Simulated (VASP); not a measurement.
Given:

```
CsI
1.0
    4.57000     0.00000     0.00000
    0.00000     4.57000     0.00000
    0.00000     0.00000     4.57000
Cs I
1 1
Direct
  0.00000   0.00000   0.00000
  0.50000   0.50000   0.50000
```

Method: PBE GGA with D3 dispersion (Becke-Johnson damping), VASP's PBE PAW potentials (set 64) (plane waves; VASP 6.6.1). Numerical set-up: 520 eV cut-off, 7×7×7 Γ-centred mesh, tetrahedra with Blöchl corrections, potentials Cs_sv I, 12 bands (8 filled, 4 empty).

Unless said otherwise, spin-orbit coupling is left out, though it shifts the bands of the heavy elements here.

**Question.** Tabulate the total density of states (states/eV per cell) against energy (eV; zero at the valence-band maximum or, without a gap, the Fermi level).

**Answer.** 
```
E (eV) | DOS (states/eV)
    -9.96 |  0.00
    -9.72 |  0.00
    -9.37 |  0.00
    -9.13 |  0.00
    -8.77 |  0.00
    -8.53 |  0.00
    -8.17 |  0.00
    -7.93 |  0.00
    -7.57 |  0.00
    -7.33 | ############################## 13.6
    -6.98 | ############## 6.31
    -6.74 |  0.00
    -6.50 |  0.00
    -6.14 |  0.00
    -5.90 |  0.00
    -5.54 |  0.00
    -5.30 |  0.00
    -4.94 |  0.00
    -4.71 |  0.00
    -4.35 |  0.00
    -4.11 |  0.00
    -3.75 |  0.00
    -3.51 |  0.00
    -3.15 |  0.00
    -2.91 |  0.00
    -2.67 |  0.00
    -2.32 |  0.00
    -2.08 |  0.00
    -1.72 |  0.00
    -1.48 |  0.08
    -1.12 | ########### 5.18
    -0.88 | ########## 4.51
    -0.52 | ######## 3.70
    -0.28 | ############### 6.59
     0.07 |  0.01
     0.31 |  0.00
     0.55 |  0.00
     0.91 |  0.00
     1.15 |  0.00
     1.51 |  0.00
     1.75 |  0.00
     2.11 |  0.00
     2.34 |  0.00
     2.70 |  0.00
     2.94 |  0.00
     3.30 |  0.00
     3.54 |  0.00
     3.90 |  0.00
     4.14 |  0.02
     4.38 | # 0.25
     4.73 | ### 1.28
     4.97 | ###### 2.59
     5.33 | ####### 3.38
     5.57 | ####### 3.31
     5.93 | ##### 2.29
     6.17 | ####### 3.35
     6.53 | ##### 2.36
     6.77 | ##### 2.44
     7.12 | ####### 3.03
     7.36 | ## 0.90
```
With only four empty bands computed, the upper part of the conduction-band density of states is incomplete, and its fall at the top of the range is no feature of the crystal.

Within 2 eV below the valence-band maximum the largest weight inside VASP's projection spheres is I p.

The compound is CsI in the CsCl type structure. The cell was not relaxed at this level.
